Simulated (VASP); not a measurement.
# CaP2Ru2: structure and properties in VASP, part 3 of 4

Aim: relax CaP2Ru2 with rev-vdW-DF2, compute its properties on that cell and hold them against experiment. The start is a computed cell from the Materials Project.

VASP 6.6.1; rev-vdW-DF2; plane waves and PAW (Ca_sv, P, Ru_pv).

So far. Step 3 (Second relaxation): It ends with a largest force of 0.010 eV/Å and a pressure of 0.02 GPa. The volume moved by only 0.07 %, so the volume is settled. Step 4 (Density, ELF and potential (rev-vdW-DF2)): In this run the pressure is 0.01 GPa, small enough to go on. The relaxed cell has a = 4.054, c = 9.715 Å (conventional setting).

**5. Band structure (rev-vdW-DF2)**

The mesh alone shows little of the dispersion and can miss band extrema, so KPOINTS_OPT adds a path through the symmetry points after the self-consistent cycle.

File INCAR:

```
SYSTEM = CaP2Ru2
PREC = Accurate
ENCUT = 400
EDIFF = 1E-06
NELM = 100
ISMEAR = 0
SIGMA = 0.05
LREAL = .FALSE.
ALGO = Normal
GGA = MK
AGGAC = 0
LUSE_VDW = .TRUE.
PARAM1 = 0.1234
PARAM2 = 0.711357
ZAB_VDW = -1.8867
LASPH = .TRUE.
NBANDS = 39
LORBIT = 11
LWAVE = .FALSE.
LCHARG = .FALSE.
KPAR = 4
```

File POSCAR:

```
CaP2Ru2
1.0
   -4.0535391856      0.0000000000      0.0000000000
    0.0000000000      4.0535391856      0.0000000000
    2.0267695928     -2.0267695928     -4.8576881732
Ca P Ru
1 2 2
Direct
    0.0000000000      0.0000000000      0.0000000000
    0.3690945770      0.3690945770      0.7381891541
    0.6309054230      0.6309054230      0.2618108459
    0.7500000000      0.2500000000      0.5000000000
    0.2500000000      0.7500000000      0.5000000000
```

File KPOINTS:

```
Automatic mesh
0
Gamma
7 7 7
0 0 0
```

File KPOINTS_OPT:

```
Line mode
16
Line-mode
Reciprocal
  0.00000000   0.00000000   0.00000000 GAMMA
 -0.50000000   0.50000000   0.00000000 X

 -0.50000000   0.50000000   0.00000000 X
 -0.41295988   0.58704012  -0.08704012 Y

 -0.41295988   0.58704012  -0.08704012 Y
  0.00000000   0.58704012  -0.29352006 S

  0.00000000   0.58704012  -0.29352006 S
  0.00000000   0.00000000   0.00000000 GAMMA

  0.00000000   0.00000000   0.00000000 GAMMA
  0.00000000   0.00000000   0.50000000 Z

  0.00000000   0.00000000   0.50000000 Z
  0.00000000   0.41295988   0.29352006 S1

  0.00000000   0.41295988   0.29352006 S1
  0.00000000   0.50000000   0.00000000 N

  0.00000000   0.50000000   0.00000000 N
 -0.50000000   0.50000000   0.25000000 P

 -0.50000000   0.50000000   0.25000000 P
 -0.41295988   0.41295988   0.50000000 Y1

 -0.41295988   0.41295988   0.50000000 Y1
  0.00000000   0.00000000   0.50000000 Z

 -0.50000000   0.50000000   0.00000000 X
 -0.50000000   0.50000000   0.25000000 P
```

PAW data sets: Ca_sv, P and Ru_pv (PBE family, release 64).

Command:

```
> mpirun -np 4 vasp_std
```

Log:

```text
[... set-up lines as in an earlier step ...]
 entering main loop
       N       E                     dE             d eps       ncg     rms          rms(c)
DAV:   1     0.429291721846E+03    0.42929E+03   -0.22219E+04  3152   0.102E+03
DAV:   2    -0.110724417695E+02   -0.44036E+03   -0.41947E+03  3393   0.343E+02
DAV:   3    -0.268971664714E+02   -0.15825E+02   -0.15530E+02  3921   0.665E+01
DAV:   4    -0.274458625226E+02   -0.54870E+00   -0.54627E+00  4689   0.917E+00
DAV:   5    -0.274500891716E+02   -0.42266E-02   -0.42264E-02  3829   0.913E-01    0.230E+01
DAV:   6    -0.265276330824E+02    0.92246E+00   -0.48385E+00  3510   0.154E+01    0.686E+00
DAV:   7    -0.262196715808E+02    0.30796E+00   -0.11803E+00  3520   0.806E+00    0.625E+00
DAV:   8    -0.261479068804E+02    0.71765E-01   -0.20717E-01  3682   0.290E+00    0.850E-01
DAV:   9    -0.261460312758E+02    0.18756E-02   -0.13827E-02  4170   0.551E-01    0.255E-01
DAV:  10    -0.261456666829E+02    0.36459E-03   -0.21600E-03  3834   0.234E-01    0.152E-01
DAV:  11    -0.261457049489E+02   -0.38266E-04   -0.27282E-04  4112   0.705E-02    0.685E-02
DAV:  12    -0.261457199145E+02   -0.14966E-04   -0.27133E-05  3833   0.296E-02    0.194E-02
DAV:  13    -0.261457175909E+02    0.23236E-05   -0.87605E-06  3619   0.173E-02    0.840E-03
DAV:  14    -0.261457177459E+02   -0.15501E-06   -0.76444E-07  2205   0.340E-03
   1 F= -.26145718E+02 E0= -.26144877E+02  d E =-.168122E-02
 Start KPOINTS_OPT (optional k-point list driver)
k-point batch [1-40\176]
       N       E                     dE             ncg
DAV:   1     0.131819358223E+04   -0.47105E+05     3224
DAV:   2    -0.159319252131E+05   -0.17250E+05     3416
DAV:   3    -0.165254573868E+05   -0.59353E+03     3782
DAV:   4    -0.165452768447E+05   -0.19819E+02     4793
DAV:   5    -0.165454394079E+05   -0.16256E+00     3846
DAV:   6    -0.165454433217E+05   -0.39139E-02     4802
DAV:   7    -0.165454433495E+05   -0.27799E-04     3798
DAV:   8    -0.165454433500E+05   -0.51307E-06     2895
[...]
k-point batch [161-176\176]
       N       E                     dE             ncg
DAV:   1     0.293624242267E+05   -0.23587E+05     1280
DAV:   2     0.223833083071E+05   -0.69791E+04     1367
DAV:   3     0.221446008167E+05   -0.23871E+03     1484
DAV:   4     0.221372058549E+05   -0.73950E+01     1910
DAV:   5     0.221371244241E+05   -0.81431E-01     1585
DAV:   6     0.221371218078E+05   -0.26163E-02     1933
DAV:   7     0.221371217946E+05   -0.13236E-04     1545
DAV:   8     0.221371217944E+05   -0.19322E-06     1213
```

Elapsed: 56 s, on 4 MPI ranks of Intel Xeon 6975P-C (Granite Rapids), shared host; peak memory 1.7 GiB; 3.7 min of CPU time.

Parts of OUTCAR (step 5):

```text
   k-points           NKPTS =     40   k-points in BZ     NKDIM =     40   number of bands    NBANDS=     39

   NELECT =      48.0000    total number of electrons

 E-fermi :   9.1130

 k-point     1 :       0.0000    0.0000    0.0000
  band No.  band energies     occupation
    ...
     20       7.7108      2.00000
     21       7.8436      2.00000
     22       8.5286      2.00000
     23       8.7235      2.00000
     24       8.7235      2.00000
     25       9.9346      0.00000
     26      10.2505      0.00000
     27      11.2704      0.00000
     28      11.2704      0.00000
     29      12.0211      0.00000
    ...

Total vdW correction in eV:      6.1664739

  Total        0.0146623      0.0146623     -0.0097678      0.0000000      0.0000000     -0.0000000
  in kB        0.2943156      0.2943156     -0.1960698      0.0000000      0.0000000     -0.0000000
  external PRESSURE =       0.1308538 kB  Pullay stress =       0.0000000 kB

 POSITION                                       TOTAL-FORCE (eV/Angst)
 -----------------------------------------------------------------------------------
      0.00000      0.00000      0.00000         0.000000      0.000000     -0.000000
      0.00000     -0.00000     -3.58589        -0.000000      0.000000     -0.009578
     -2.02677      2.02677     -1.27180         0.000000     -0.000000      0.009578
     -2.02677      0.00000     -2.42884        -0.000000     -0.000000      0.000000
      0.00000      2.02677     -2.42884        -0.000000      0.000000     -0.000000
 -----------------------------------------------------------------------------------
    total drift:                               -0.000000      0.000000     -0.000000

  FREE ENERGIE OF THE ION-ELECTRON SYSTEM (eV)
  ---------------------------------------------------
  free  energy   TOTEN  =       -26.1457177459 eV

  energy  without entropy=      -26.1440365241  energy(sigma->0) =      -26.14487714

Total vdW correction in eV:      6.1664610

[... 8 parts as in an earlier step ...]

[... 8 further parts left out ...]
```

Spin-orbit coupling is off here; it would split degenerate levels. The cell is typed on its shortest vectors, so the axes of tensors and the coordinates of k-points follow the printed cell and not the standard setting.

This step gave:

| Item | Value |
| --- | --- |
| bands | 39 |
| pressure | 0.01309 GPa |

The electronic bands at the labelled points (eV, zero at the Fermi level; # counts the bands kept):

```
          point     #9    #10    #11    #12    #13   #14   #15   #16
              Γ  -1.27  -0.58  -0.39  -0.39   0.82  1.14  2.16  2.16
0.47 of the way  -1.78  -1.54  -1.24  -1.13  -0.06  1.09  1.48  3.79
              X  -2.59  -1.50  -1.10  -1.04  -0.77  1.04  1.19  1.49
0.53 of the way  -2.63  -1.39  -1.33  -1.11  -0.42  1.01  1.19  1.57
              Y  -2.71  -1.59  -1.13  -1.13   0.01  0.96  1.20  1.73
0.53 of the way  -2.38  -1.97  -1.51  -0.16   0.61  1.40  1.76  2.75
              S  -2.12  -2.03  -2.03   0.68   0.82  0.86  2.86  2.96
0.53 of the way  -1.58  -1.58  -1.35  -0.76   0.35  1.34  1.62  3.03
              Γ  -1.27  -0.58  -0.39  -0.39   0.82  1.14  2.16  2.16
0.47 of the way  -0.92  -0.56  -0.32  -0.32   1.14  1.78  2.86  2.86
              Z  -0.55  -0.17  -0.17   0.24   1.14  1.96  2.79  3.36
0.47 of the way  -1.33  -1.10  -0.67   1.03   1.05  1.84  2.96  3.20
             S1  -2.12  -2.03  -2.03   0.68   0.82  0.86  2.86  2.96
0.47 of the way  -2.31  -2.25  -1.91  -0.13   0.81  1.39  2.74  2.85
              N  -2.43  -2.43  -1.63  -0.69   0.75  2.05  2.25  3.01
0.47 of the way  -2.24  -1.79  -1.78  -0.69   0.17  1.50  1.63  2.04
              P  -2.87  -1.14  -1.14  -1.08  -1.07  1.01  1.38  1.38
0.53 of the way  -2.68  -1.34  -1.33  -1.10  -0.52  1.02  1.25  1.52
             Y1  -2.71  -1.59  -1.13  -1.13   0.01  0.96  1.20  1.73
0.53 of the way  -2.05  -1.38  -1.06   1.07   1.19  1.59  2.65  3.00
              Z  -0.55  -0.17  -0.17   0.24   1.14  1.96  2.79  3.36
      jump to X  -2.59  -1.50  -1.10  -1.04  -0.77  1.04  1.19  1.49
0.53 of the way  -2.70  -1.38  -1.09  -1.05  -0.90  1.02  1.26  1.46
              P  -2.87  -1.14  -1.14  -1.08  -1.07  1.01  1.38  1.38
```

Of the projections kept (Ca, P, Ru), the largest for each band there; the rest of the weight can lie on other orbitals:

```
point       #9      #10      #11      #12      #13      #14      #15      #16
    Γ  Ru 1.00  Ru 1.00  Ru 0.82  Ru 0.82  Ca 0.77  Ru 1.00  Ru 0.69  Ru 0.69
    X  Ru 0.94  Ru 0.91  Ru 0.99  Ru 1.00  Ru 0.65   P 0.70  Ru 0.92  Ru 0.90
    Y  Ru 0.92  Ru 0.95  Ru 0.87  Ru 0.99  Ru 0.77  Ru 0.55  Ru 0.92  Ru 0.74
    S  Ru 0.99  Ru 0.99  Ru 0.94  Ru 0.77  Ru 0.73  Ru 0.73  Ru 0.45  Ca 0.48
    Γ  Ru 1.00  Ru 1.00  Ru 0.82  Ru 0.82  Ca 0.77  Ru 1.00  Ru 0.69  Ru 0.69
    Z  Ru 1.00  Ru 0.93  Ru 0.93   P 0.39  Ru 1.00  Ru 0.51  Ru 0.61  Ca 0.60
```

There is no gap at this level.

**6. Total and projected DOS (rev-vdW-DF2)**

Here the states are counted by energy and projected on the atoms. The mesh is finer than in the run before.

Edit INCAR of step 5 so:

```diff
@@ -5,3 +5,3 @@
 NELM = 100
-ISMEAR = 0
+ISMEAR = -5
 SIGMA = 0.05
@@ -21 +21,2 @@
 KPAR = 4
+NEDOS = 2001
```

POSCAR is that of step 5.

File KPOINTS:

```
Automatic mesh
0
Gamma
11 11 11
0 0 0
```

Command:

```
> mpirun -np 4 vasp_std
```

Log:

```text
[... set-up lines as in an earlier step ...]
 entering main loop
       N       E                     dE             d eps       ncg     rms          rms(c)
DAV:   1     0.424797518247E+03    0.42480E+03   -0.22257E+04  9996   0.102E+03
DAV:   2    -0.112708160472E+02   -0.43607E+03   -0.41467E+03 10732   0.342E+02
DAV:   3    -0.269111420300E+02   -0.15640E+02   -0.15355E+02 12265   0.661E+01
DAV:   4    -0.274483825207E+02   -0.53724E+00   -0.53496E+00 14839   0.912E+00
DAV:   5    -0.274527431789E+02   -0.43607E-02   -0.43544E-02 12096   0.917E-01    0.230E+01
DAV:   6    -0.265277982615E+02    0.92494E+00   -0.48616E+00 11088   0.153E+01    0.686E+00
DAV:   7    -0.262217771081E+02    0.30602E+00   -0.11825E+00 10982   0.805E+00    0.624E+00
DAV:   8    -0.261495194256E+02    0.72258E-01   -0.21014E-01 11660   0.292E+00    0.839E-01
DAV:   9    -0.261475558482E+02    0.19636E-02   -0.14428E-02 13066   0.562E-01    0.256E-01
DAV:  10    -0.261471796935E+02    0.37615E-03   -0.22144E-03 12025   0.237E-01    0.155E-01
DAV:  11    -0.261472127508E+02   -0.33057E-04   -0.27386E-04 12964   0.697E-02    0.686E-02
DAV:  12    -0.261472303257E+02   -0.17575E-04   -0.30273E-05 12000   0.314E-02    0.192E-02
DAV:  13    -0.261472276051E+02    0.27206E-05   -0.89642E-06 11783   0.175E-02    0.857E-03
DAV:  14    -0.261472276659E+02   -0.60790E-07   -0.77083E-07  6937   0.336E-03
   1 F= -.26147228E+02 E0= -.26147228E+02  d E =0.000000E+00
 -----------------------------------------------------------------------------
|                                                                             |
|           W    W    AA    RRRRR   N    N  II  N    N   GGGG   !!!           |
|           W    W   A  A   R    R  NN   N  II  NN   N  G    G  !!!           |
|           W    W  A    A  R    R  N N  N  II  N N  N  G       !!!           |
|           W WW W  AAAAAA  RRRRR   N  N N  II  N  N N  G  GGG   !            |
|           WW  WW  A    A  R   R   N   NN  II  N   NN  G    G                |
|           W    W  A    A  R    R  N    N  II  N    N   GGGG   !!!           |
|                                                                             |
|     Tetrahedron method does not include variations of the Fermi             |
|     occupations, so forces and stress will be inaccurate. We suggest        |
|     using a different smearing scheme ISMEAR = 1 or 2 for metals in         |
|     relaxations.                                                            |
|                                                                             |
 -----------------------------------------------------------------------------
```

Elapsed: 55 s, on 4 MPI ranks; peak memory 2.1 GiB; 3.6 min of CPU time.

Parts of OUTCAR (step 6):

```text
   k-points           NKPTS =    126   k-points in BZ     NKDIM =    126   number of bands    NBANDS=     39

   NELECT =      48.0000    total number of electrons

 E-fermi :   9.1237

 k-point     1 :       0.0000    0.0000    0.0000
  band No.  band energies     occupation
    ...
     20       7.7098      2.00000
     21       7.8413      2.00000
     22       8.5342      2.00000
     23       8.7245      2.00000
     24       8.7245      2.00000
     25       9.9276      0.00000
     26      10.2558      0.00000
     27      11.2701      0.00000
     28      11.2701      0.00000
     29      12.0229      0.00000
    ...

Total vdW correction in eV:      6.1669518

  Total        0.0934321      0.0934321     -0.0188082      0.0000000      0.0000000     -0.0000000
  in kB        1.8754612      1.8754612     -0.3775373      0.0000000      0.0000000     -0.0000000
  external PRESSURE =       1.1244617 kB  Pullay stress =       0.0000000 kB

 POSITION                                       TOTAL-FORCE (eV/Angst)
 -----------------------------------------------------------------------------------
      0.00000      0.00000      0.00000         0.000000     -0.000000      0.000000
      0.00000     -0.00000     -3.58589         0.000000     -0.000000      0.038513
     -2.02677      2.02677     -1.27180        -0.000000      0.000000     -0.038513
     -2.02677      0.00000     -2.42884        -0.000000      0.000000      0.000000
      0.00000      2.02677     -2.42884         0.000000     -0.000000      0.000000
 -----------------------------------------------------------------------------------
    total drift:                               -0.000000      0.000000     -0.000000

  FREE ENERGIE OF THE ION-ELECTRON SYSTEM (eV)
  ---------------------------------------------------
  free  energy   TOTEN  =       -26.1472276659 eV

  energy  without entropy=      -26.1472276659  energy(sigma->0) =      -26.14722767

Total vdW correction in eV:      6.1669379

[... 6 parts as in an earlier step ...]

[... 10 further parts left out ...]
```

With tetrahedra the forces and stress of a metal are not exact derivatives of the energy.

This step gave:

* irreducible k-points: 126
* Fermi energy: 9.124 eV
* pressure: 0.1124 GPa
* DOS at the Fermi level: 1.397 states/eV/cell

The density of states has structure finer than the step of the table below, so its rows give means over 0.5 eV, whole bins alone (the curve runs from -12.0 to 4.07 eV). Peaks (eV: height): total -5.18: 6.67, -4.38: 6.64, -3.50: 7.86, -1.74: 6.38; Ru d -4.21: 3.33, -3.50: 4.04, -1.74: 4.77, 1.17: 3.08; P p -6.14: 0.705, -5.79: 1.25, -5.18: 1.55, -4.56: 1.51; Ru p -5.18: 0.188, -4.56: 0.262, -3.50: 0.354, -2.89: 0.187.

States under -12.0 eV and over 4.1 eV are left out. Table of density of states by energy, zero at the Fermi level; means over each step; 7 of 9 lines; values in states/eV/cell:

```
energy (eV)  total    Ru d      P p     Ca d     Ru p    Ru s      P s
      -11.5  0.431  0.0265  0.00876   6.9e-4  0.00742  0.0449    0.189
      -11.0   1.92   0.195   0.0365  0.00425   0.0637  0.0925    0.903
      -10.5   1.62   0.182   0.0268  0.00236   0.0717  0.0307    0.798
      -10.0      0       0        0        0        0       0        0
       -9.5      0       0        0        0        0       0        0
       -9.0      0       0        0        0        0       0        0
       -8.5      0       0        0        0        0       0        0
       -8.0      0       0        0        0        0       0        0
       -7.5      0       0        0        0        0       0        0
       -7.0  0.372  0.0986   0.0854  0.00196  0.00124  0.0180   9.6e-4
       -6.5   2.50   0.562    0.531   0.0131   0.0218   0.260  0.00978
       -6.0   3.04   0.731    0.643   0.0155   0.0594   0.251   0.0137
       -5.5   3.48    1.19    0.759   0.0200   0.0688   0.114   0.0145
       -5.0   3.02   0.964    0.726   0.0243   0.0954  0.0695  0.00460
       -4.5   5.93    2.34     1.23   0.0523    0.199   0.105   0.0313
       -4.0   3.00    1.53    0.437   0.0206   0.0951  0.0186   0.0243
       -3.5   4.02    2.03    0.334   0.0415    0.167  0.0191   0.0320
       -3.0   3.49    1.87    0.259   0.0292    0.135  0.0137   0.0189
       -2.5   3.21    2.09    0.129   0.0438   0.0507  0.0147  0.00545
       -2.0   4.89    3.57   0.0984   0.0760   0.0446  0.0328  0.00692
       -1.5   4.67    3.42   0.0969   0.0661   0.0690  0.0358   0.0183
       -1.0   2.89    2.08   0.0703   0.0613   0.0597  0.0135   0.0225
       -0.5   2.69    1.57    0.120    0.103   0.0859  0.0210   0.0433
        0.0   1.45   0.684   0.0850   0.0648   0.0554  0.0218   0.0234
        0.5   1.73   0.739    0.110    0.125   0.0594  0.0225   0.0202
        1.0   3.01    1.67    0.266    0.174   0.0486  0.0271   0.0434
        1.5   3.97    2.13    0.421    0.251   0.0885  0.0772   0.0767
        2.0   2.34   0.848    0.332    0.226   0.0809  0.0525   0.0818
        2.5   2.09   0.561    0.304    0.296   0.0813  0.0489   0.0796
        3.0   1.92   0.372    0.224    0.387   0.0662  0.0432   0.0870
        3.5   2.27   0.332    0.167    0.647   0.0549  0.0501    0.122
```

The finer mesh and the other smearing move the Fermi level by +0.01 eV from the 7×7×7 run, a small shift, which tests the Fermi level alone. Of the states within 0.3 eV of the Fermi level, the largest shares in the PAW spheres are Ru d 47 % and P p 6 %. The rest lies in smaller channels or between the spheres.

[end of part 3 of 4]

[Lines on the potential files, build, host, timing and source positions are cut from VASP's logs without a mark.]

[Logs are printed without paths, hosts, clocks, repeated set-up lines and the standing remarks that a program may print on its own settings, such as how far it seeks lower states.]

[Hosts, paths, dates, database ids (printed as entryN), source tags and the programs' standing remarks are cut or masked in the printed files.]

[A measured line is paired with the nearest computed mode of its activity, which favours agreement.]

[In band tables of VASP the shares of atoms and orbitals are scaled to a sum of 1 inside the atoms' spheres.]
